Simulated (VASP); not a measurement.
Wanted: the native input for a VASP 6.6.1 run.

* Task: single point
* Functional: PBE
* Potentials or basis: VASP PAW PBE potentials, release 64 (Zn, Ag, Sb)
* Cutoff: 520 eV
* k mesh: 6 × 6 × 6
* Occupations: fermi-dirac, width 0.05 eV
* Spin: no spin polarisation
* Further INCAR settings: ALGO = Normal; EDIFF = 1e-07; NBANDS = 33

The structure of ZnAg3Sb lies in POSCAR:

```
ZnAg3Sb
1.0
    4.7544963600      0.0000000000      0.0000000000
    0.0000000000      4.7544963600      0.0000000000
    0.0000000000      0.0000000000      4.7544963600
Zn Ag Sb
1 3 1
Direct
    0.5000000000      0.5000000000      0.5000000000
    0.0000000000      0.5000000000      0.5000000000
    0.5000000000      0.0000000000      0.5000000000
    0.5000000000      0.5000000000      0.0000000000
    0.0000000000      0.0000000000      0.0000000000
```

The cell was built by a generator and needn't be a form met in nature.

One way to write it, as run:

INCAR

```
SYSTEM = ZnAg3Sb
PREC     = Accurate       ! precision mode
ENCUT    = 520            ! plane-wave cutoff, eV
EDIFF    = 1E-7           ! SCF threshold, eV
ISMEAR   = -1             ! smearing method
SIGMA    = 0.05           ! smearing width, eV
LREAL    = .FALSE.        ! projectors in reciprocal space
LASPH    = .TRUE.         ! aspherical terms in the spheres
NELM     = 60             ! most SCF steps
ALGO     = Normal         ! electronic algorithm
ISIF     = 2              ! what is computed and relaxed
LWAVE    = .FALSE.        ! write WAVECAR
LCHARG   = .FALSE.        ! write CHGCAR
GGA      = PE             ! functional
NBANDS   = 33             ! bands
```

KPOINTS

```
Automatic mesh
0
G
  6 6 6
  0 0 0
```

Potentials or basis: VASP PAW PBE potentials, release 64 (Zn, Ag, Sb).

Run with:

```console
$ cat potpaw_PBE.64/Zn/POTCAR potpaw_PBE.64/Ag/POTCAR potpaw_PBE.64/Sb/POTCAR > POTCAR
$ mpirun -np 1 vasp_std > vasp.out
```

Results of the run:

The pressure is 4.2 GPa. The band gap on the k mesh is none (metal or under the smearing width).

Run time: 120 s on 1 thread of AMD EPYC 7R43 64-Core Processor (Zen 3) (shared host), peak memory 0.2 GiB.
